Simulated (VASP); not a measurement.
Level of theory: PBE GGA, VASP's PBE PAW potentials (set 64) (plane waves; VASP).

Input for VASP

**INCAR**
```
SYSTEM = LiSi64
PREC = Normal
ENCUT = 400
EDIFF = 1E-6
NELM = 100
ALGO = Fast
LREAL = Auto
LASPH = .TRUE.
ISMEAR = 0
SIGMA = 0.05
GGA = PE
LWAVE = .TRUE.
LCHARG = .FALSE.
NELMIN = 4
ISYM = 0
NELECT = 259.0
ISPIN = 2
NUPDOWN = 1
MAGMOM = 65*0.0154
LORBIT = 11
LHYPERFINE = .TRUE.
```

**KPOINTS**
```
Regular mesh
0
gamma
1 1 1
```

### POSCAR
```
LiSi64
10.9370750
  0.9999999726   0.0000000000   0.0000000000
  0.0000000000   0.9999999726   0.0000000000
  0.0000000000   0.0000000000   0.9999999726
Si Li
64 1
Direct
  0.4994333324   0.9998846895   0.9997669854
  0.6281702307   0.1218302673   0.1226012278
  0.7507607211   0.2501410332   0.9998555885
  0.8745960795   0.3753565179   0.1260003879
  0.7505577935   0.9998239883   0.2502962773
  0.8746167266   0.1249048755   0.3746626334
  0.9996560050   0.0002504916   0.9999008468
  0.1247835831   0.1245012322   0.1249179297
  0.2497044149   0.2492693635   0.0004166300
  0.3744290842   0.3752353022   0.1250524431
  0.5002106661   0.5003860944   0.0008050095
  0.6253690410   0.6246659884   0.1251999794
  0.7499627084   0.7497151496   0.0001108167
  0.8745264870   0.8754227053   0.1251444744
  0.2488983523   0.9998711682   0.2488807816
  0.3742532109   0.1223333866   0.3745853958
  0.5035524017   0.2449914568   0.2468925430
  0.6264149432   0.3756538834   0.3754009017
  0.7497166012   0.5006379610   0.2495284599
  0.8745987780   0.6239236070   0.3746690904
  0.5004455186   0.9999661071   0.5008075820
  0.6253722483   0.1243449360   0.6254317296
  0.7501057832   0.2491886069   0.5007976890
  0.8747147600   0.3753293371   0.6253427874
  0.7498606836   0.0003133237   0.7497226470
  0.8744314145   0.1244313144   0.8745153927
  0.9991352300   0.4998061025   0.9998405856
  0.1222748489   0.6275493486   0.1224450119
  0.2505337312   0.7500748116   0.9996057753
  0.3747485348   0.8752206839   0.1255143955
  0.0001378358   0.2493158084   0.2496987907
  0.1245823795   0.3750760373   0.3752690680
  0.2456524638   0.5045456993   0.2461890375
  0.3745281740   0.6259868178   0.3747540303
  0.5004863572   0.7496198450   0.2494408140
  0.6252974107   0.8752766878   0.3746886710
  0.9992869675   0.9999046002   0.4997316986
  0.1223813471   0.1216136040   0.6284751259
  0.2471225259   0.2451959389   0.5046458604
  0.3748922520   0.3757661448   0.6275122297
  0.5040312853   0.5048583720   0.5052380030
  0.6288497550   0.6282206026   0.6289049978
  0.7511460363   0.7504144182   0.4995973354
  0.8747847762   0.8757406256   0.6254481655
  0.2504663251   0.9997447489   0.7505728775
  0.3746985657   0.1248667696   0.8748166218
  0.5006296057   0.2490975302   0.7501863711
  0.6251286690   0.3753493009   0.8751596159
  0.7507554315   0.4997798756   0.7508196676
  0.8747844610   0.6248278129   0.8747381133
  0.9990933704   0.7500499415   0.2503548373
  0.1252226672   0.8751998073   0.3748093724
  0.0000909443   0.5005658467   0.5008438830
  0.1250296191   0.6249616715   0.6254233787
  0.2495427577   0.7498168158   0.5007880463
  0.3746394056   0.8752914060   0.6254633552
  0.9994068815   0.2500841160   0.7506245311
  0.1254559861   0.3753364180   0.8749958308
  0.2491160813   0.5011045286   0.7501656272
  0.3747047933   0.6240431579   0.8749474580
  0.4994171890   0.7503840265   0.7509953049
  0.6254078124   0.8757311366   0.8748731693
  0.9998857724   0.7498645105   0.7498211527
  0.1251591068   0.8753190121   0.8746941414
  0.3752120747   0.3767896314   0.3751348184
```

POTCAR, in this order: Si Li (PBE.64 set). Program: vasp_gam. Read from the step before: WAVECAR.

The resulting files:

### OUTCAR
```
 ion  position               nearest neighbor table
   1  0.499  1.000  1.000-   2 2.36  46 2.37  62 2.37  30 2.37
   2  0.628  0.122  0.123-  17 2.35   5 2.35   1 2.36   3 2.36
   3  0.751  0.250  1.000-   2 2.36  26 2.37   4 2.37  48 2.37
   4  0.875  0.375  0.126-  19 2.36  27 2.37   3 2.37  31 2.37
   5  0.751  1.000  0.250-   2 2.35   6 2.36  14 2.36  36 2.36
   6  0.875  0.125  0.375-   5 2.36  37 2.37  31 2.37  23 2.37
   7  1.000  0.000  1.000-   8 2.36  26 2.37  14 2.37  64 2.37
   8  0.125  0.125  0.125-  15 2.35   9 2.36  31 2.36   7 2.36
   9  0.250  0.249  0.000-   8 2.36  46 2.37  10 2.37  58 2.37
  10  0.374  0.375  0.125-  11 2.37   9 2.37  33 2.40  17 2.41  65 2.74
  11  0.500  0.500  0.001-  12 2.36  60 2.37  10 2.37  48 2.37
  12  0.625  0.625  0.125-  19 2.35  11 2.36  35 2.36  13 2.37
  13  0.750  0.750  0.000-  12 2.37  50 2.37  14 2.37  62 2.37
  14  0.875  0.875  0.125-   5 2.36  51 2.37   7 2.37  13 2.37
  15  0.249  1.000  0.249-   8 2.35  16 2.36  30 2.36  52 2.36
  16  0.374  0.122  0.375-  15 2.36  21 2.37  17 2.40  39 2.40  65 2.78
  17  0.504  0.245  0.247-   2 2.35  16 2.40  10 2.41  18 2.41  65 2.45
  18  0.626  0.376  0.375-  19 2.36  23 2.37  41 2.41  17 2.41  65 2.75
  19  0.750  0.501  0.250-  12 2.35  20 2.36   4 2.36  18 2.36
  20  0.875  0.624  0.375-  19 2.36  43 2.37  51 2.37  53 2.37
  21  0.500  1.000  0.501-  22 2.36  16 2.37  56 2.37  36 2.37
  22  0.625  0.124  0.625-  25 2.35  21 2.36  23 2.36  47 2.36
  23  0.750  0.249  0.501-  22 2.36   6 2.37  24 2.37  18 2.37
  24  0.875  0.375  0.625-  49 2.36  53 2.37  57 2.37  23 2.37
  25  0.750  0.000  0.750-  22 2.35  26 2.36  44 2.36  62 2.36
  26  0.874  0.124  0.875-  25 2.36  57 2.36   3 2.37   7 2.37
  27  0.999  0.500  1.000-  28 2.36  50 2.36   4 2.37  58 2.37
  28  0.122  0.628  0.122-  33 2.34  27 2.36  51 2.36  29 2.36
  29  0.251  0.750  1.000-  28 2.36  60 2.37  30 2.37  64 2.37
  30  0.375  0.875  0.126-  15 2.36   1 2.37  35 2.37  29 2.37
  31  0.000  0.249  0.250-   8 2.36   6 2.37   4 2.37  32 2.37
  32  0.125  0.375  0.375-  53 2.37  31 2.37  33 2.40  39 2.41  65 2.74
  33  0.246  0.505  0.246-  28 2.34  34 2.39  10 2.40  32 2.40  65 2.44
  34  0.375  0.626  0.375-  55 2.37  35 2.37  33 2.39  41 2.41  65 2.73
  35  0.500  0.750  0.249-  12 2.36  34 2.37  30 2.37  36 2.37
  36  0.625  0.875  0.375-   5 2.36  43 2.37  21 2.37  35 2.37
  37  0.999  1.000  0.500-  38 2.36  44 2.36   6 2.37  52 2.37
  38  0.122  0.122  0.628-  45 2.35  39 2.35  37 2.36  57 2.36
  39  0.247  0.245  0.505-  38 2.35  16 2.40  40 2.41  32 2.41  65 2.46
  40  0.375  0.376  0.628-  59 2.36  47 2.37  41 2.40  39 2.41  65 2.76
  41  0.504  0.505  0.505-  42 2.35  40 2.40  34 2.41  18 2.41  65 2.44
  42  0.629  0.628  0.629-  41 2.35  49 2.35  61 2.36  43 2.36
  43  0.751  0.750  0.500-  42 2.36  44 2.37  20 2.37  36 2.37
  44  0.875  0.876  0.625-  25 2.36  37 2.36  43 2.37  63 2.37
  45  0.250  1.000  0.751-  38 2.35  46 2.36  56 2.36  64 2.36
  46  0.375  0.125  0.875-  45 2.36   1 2.37  47 2.37   9 2.37
  47  0.501  0.249  0.750-  22 2.36  46 2.37  40 2.37  48 2.37
  48  0.625  0.375  0.875-  49 2.36   3 2.37  11 2.37  47 2.37
  49  0.751  0.500  0.751-  42 2.35  50 2.36  24 2.36  48 2.36
  50  0.875  0.625  0.875-  49 2.36  27 2.36  63 2.37  13 2.37
  51  0.999  0.750  0.250-  28 2.36  20 2.37  14 2.37  52 2.37
  52  0.125  0.875  0.375-  15 2.36  37 2.37  55 2.37  51 2.37
  53  0.000  0.501  0.501-  54 2.36  20 2.37  24 2.37  32 2.37
  54  0.125  0.625  0.625-  59 2.35  53 2.36  55 2.36  63 2.36
  55  0.250  0.750  0.501-  54 2.36  34 2.37  56 2.37  52 2.37
  56  0.375  0.875  0.625-  45 2.36  21 2.37  61 2.37  55 2.37
  57  0.999  0.250  0.751-  38 2.36  26 2.36  24 2.37  58 2.37
  58  0.125  0.375  0.875-  59 2.36  27 2.37  57 2.37   9 2.37
  59  0.249  0.501  0.750-  54 2.35  60 2.36  40 2.36  58 2.36
  60  0.375  0.624  0.875-  59 2.36  29 2.37  61 2.37  11 2.37
  61  0.499  0.750  0.751-  42 2.36  60 2.37  56 2.37  62 2.37
  62  0.625  0.876  0.875-  25 2.36   1 2.37  61 2.37  13 2.37
  63  1.000  0.750  0.750-  54 2.36  50 2.37  44 2.37  64 2.37
  64  0.125  0.875  0.875-  45 2.36  29 2.37  63 2.37   7 2.37
  65  0.375  0.377  0.375-  33 2.44  41 2.44  17 2.45  39 2.46  34 2.73  10 2.74  32 2.74  18 2.75
                            40 2.76  16 2.78
 Subroutine IBZKPT returns following result:
 Found      1 irreducible k-points:

 Following reciprocal coordinates:
            Coordinates               Weight
  0.000000  0.000000  0.000000      1.000000
   k-points           NKPTS =      1   k-points in BZ     NKDIM =      1   number of bands    NBANDS=    164
   number of dos      NEDOS =    301   number of ions     NIONS =     65
...
```

OSZICAR:
```
       N       E                     dE             d eps       ncg     rms          rms(c)
DAV:   1    -0.329438381336E+03   -0.32944E+03   -0.13023E-05   848   0.710E-03    0.261E-03
RMM:   2    -0.329438381335E+03    0.24374E-09   -0.10666E-06   405   0.191E-03    0.128E-03
RMM:   3    -0.329438381424E+03   -0.88930E-07   -0.36141E-07   444   0.104E-03    0.871E-04
RMM:   4    -0.329438381459E+03   -0.34932E-07   -0.10541E-07   306   0.660E-04
   1 F= -.32943838E+03 E0= -.32940938E+03  d E =-.579963E-01  mag=     1.0000
```

OUTCAR:
```
------------------------ aborting loop because EDIFF is reached ----------------------------------------
  FORCE on cell =-STRESS in cart. coord.  units (eV):
  Direction    XX          YY          ZZ          XY          YZ          ZX
  --------------------------------------------------------------------------------------
  Total       23.9951765     24.7015153     24.3038858     -0.0068394     -0.0410695      0.1064809
  in kB       29.3853587     30.2503667     29.7634152     -0.0083758     -0.0502952      0.1304004
  external PRESSURE =      29.7997135 kB  Pullay stress =       0.0000000 kB
  volume of cell :     1308.29
      direct lattice vectors                 reciprocal lattice vectors
    10.937074700  0.000000000  0.000000000     0.091432127  0.000000000  0.000000000
     0.000000000 10.937074700  0.000000000     0.000000000  0.091432127  0.000000000
     0.000000000  0.000000000 10.937074700     0.000000000  0.000000000  0.091432127
 POSITION                                       TOTAL-FORCE (eV/Angst)
 -----------------------------------------------------------------------------------
      5.46234     10.93581     10.93453        -0.005754      0.001068      0.011088
      6.87034      1.33247      1.34090         0.008553     -0.010141     -0.000590
      8.21113      2.73581     10.93550         0.003895     -0.010317     -0.002763
      9.56552      4.10530      1.37808         0.000257     -0.003156      0.002133
      8.20891     10.93515      2.73751         0.004609     -0.002913     -0.011109
      9.56575      1.36609      4.09771        -0.004453      0.005510     -0.005115
     10.93331      0.00274     10.93599        -0.004517      0.004486      0.008483
      1.36477      1.36168      1.36624         0.010600     -0.007584      0.007516
      2.73104      2.72628      0.00456         0.003068     -0.004696      0.005311
      4.09516      4.10398      1.36771        -0.003652      0.006738      0.004314
      5.47084      5.47276      0.00880        -0.007787      0.007565     -0.006218
      6.83971      6.83202      1.36932         0.011642      0.008567      0.003956
      8.20240      8.19969      0.00121         0.003518      0.000976      0.006463
      9.56476      9.57456      1.36871        -0.000394     -0.001136      0.004626
      2.72222     10.93567      2.72203         0.019788      0.013600      0.008995
      4.09324      1.33797      4.09687        -0.001559      0.013815      0.007025
      5.50739      2.67949      2.70028         0.001827      0.015679     -0.011949
      6.85115      4.10855      4.10579        -0.003731     -0.010026     -0.017355
      8.19971      5.47551      2.72911         0.003639     -0.001816      0.000124
      9.56555      6.82390      4.09778         0.009727      0.001648      0.003001
      5.47341     10.93670      5.47737        -0.015226     -0.003226     -0.000330
      6.83974      1.35997      6.84039         0.001310      0.003367      0.005268
      8.20396      2.72539      5.47726         0.010709     -0.000807      0.007384
      9.56682      4.10500      6.83942        -0.005595      0.001599      0.005606
      8.20128      0.00343      8.19977         0.008390     -0.000285      0.003234
      9.56372      1.36091      9.56464         0.002461     -0.009273      0.005305
     10.92762      5.46642     10.93533        -0.006288      0.005120     -0.002325
      1.33733      6.86355      1.33919         0.002641      0.000321      0.009033
      2.74011      8.20362     10.93276        -0.003776      0.004873      0.007165
      4.09865      9.57235      1.37276        -0.013237      0.005924      0.012528
      0.00151      2.72679      2.73097        -0.010466     -0.003650     -0.003464
      1.36257      4.10223      4.10435         0.009899      0.010102     -0.018822
      2.68672      5.51825      2.69259         0.021630      0.002106     -0.012080
      4.09624      6.84646      4.09871         0.001786     -0.015033      0.000327
      5.47386      8.19865      2.72815        -0.013239     -0.002357      0.004060
      6.83892      9.57297      4.09800        -0.003619      0.006584      0.000334
     10.92928     10.93603      5.46560        -0.000981      0.002190      0.005431
      1.33849      1.33010      6.87368         0.002175     -0.000281      0.005369
      2.70280      2.68173      5.51935         0.003744      0.002320      0.005845
      4.10022      4.10978      6.86315        -0.014744     -0.009994     -0.013593
      5.51263      5.52167      5.52583        -0.010857      0.006163     -0.005540
      6.87778      6.87090      6.87838         0.005465     -0.000727      0.008218
      8.21534      8.20734      5.46413         0.000094     -0.008085      0.019951
      9.56759      9.57804      6.84057        -0.006117     -0.013301      0.014769
      2.73937     10.93428      8.20907         0.001424      0.003726     -0.004821
      4.09811      1.36568      9.56793        -0.007846      0.003604     -0.005621
      5.47542      2.72440      8.20484        -0.005909      0.001569     -0.000909
      6.83708      4.10522      9.57169         0.002624     -0.000977     -0.013022
      8.21107      5.46613      8.21177         0.003850      0.009826     -0.004884
      9.56758      6.83379      9.56708        -0.007364      0.014103      0.000166
     10.92716      8.20335      2.73815        -0.012173      0.009473     -0.006871
      1.36957      9.57213      4.09932         0.006960      0.002203     -0.009905
      0.00099      5.47473      5.47777        -0.016428     -0.000250      0.001172
      1.36746      6.83525      6.84030         0.002842      0.000500      0.008668
      2.72927      8.20080      5.47716         0.014427     -0.006768     -0.004546
      4.09746      9.57313      6.84074         0.002378      0.006372     -0.002378
     10.93059      2.73519      8.20964        -0.009343     -0.002672     -0.003091
      1.37212      4.10508      9.56989         0.006166      0.007715     -0.007191
      2.72460      5.48062      8.20462         0.013846     -0.011288     -0.013614
      4.09817      6.82521      9.56937        -0.000602     -0.001870     -0.000256
      5.46216      8.20701      8.21369         0.004460     -0.010635     -0.011257
      6.84013      9.57794      9.56855         0.005451     -0.012505     -0.000900
     10.93583      8.20132      8.20085        -0.005003     -0.003306     -0.002670
      1.36887      9.57343      9.56660         0.001542      0.000887      0.003471
      4.10372      4.12098      4.10288        -0.016736     -0.021224     -0.003152
 -----------------------------------------------------------------------------------
    total drift:                               -0.031876      0.021018      0.012034
  FREE ENERGIE OF THE ION-ELECTRON SYSTEM (eV)
  ---------------------------------------------------
  free  energy   TOTEN  =      -329.4383814592 eV

  energy  without entropy=     -329.3803851661  energy(sigma->0) =     -329.40938331

 total charge

# of ion       s       p       d       tot
------------------------------------------
    1        0.744   0.947   0.000   1.691
    2        0.737   0.952   0.000   1.689
    3        0.744   0.946   0.000   1.691
    4        0.739   0.948   0.000   1.687
    5        0.738   0.953   0.000   1.691
    6        0.738   0.949   0.000   1.687
    7        0.743   0.946   0.000   1.689
    8        0.736   0.953   0.000   1.689
    9        0.744   0.944   0.000   1.689
   10        0.738   0.940   0.000   1.679
   11        0.744   0.945   0.000   1.689
   12        0.736   0.953   0.000   1.689
   13        0.744   0.945   0.000   1.688
   14        0.739   0.948   0.000   1.688
   15        0.738   0.951   0.000   1.689
   16        0.737   0.942   0.000   1.679
   17        0.747   0.945   0.000   1.692
   18        0.741   0.938   0.000   1.679
   19        0.738   0.952   0.000   1.690
...
```
(Selected blocks of OUTCAR.)

At this cut-off the stress carries a Pulay error, which pulls relaxed volumes low. The cell is charged, with a uniform compensating background, so its total energy and pressure are not those of an isolated defect. The supercell is sampled at Γ alone, which is coarse: total energies, pressure and levels can be off, energies of defects by several tenths of an eV.

The cell is a supercell with a defect, built from Si (diamond): Li_i, charge -2. Interstitial Li is a shallow donor in silicon, so this is no localized charge state of the defect: the electrons beyond the filled valence bands sit in conduction-band states spread over the cell.
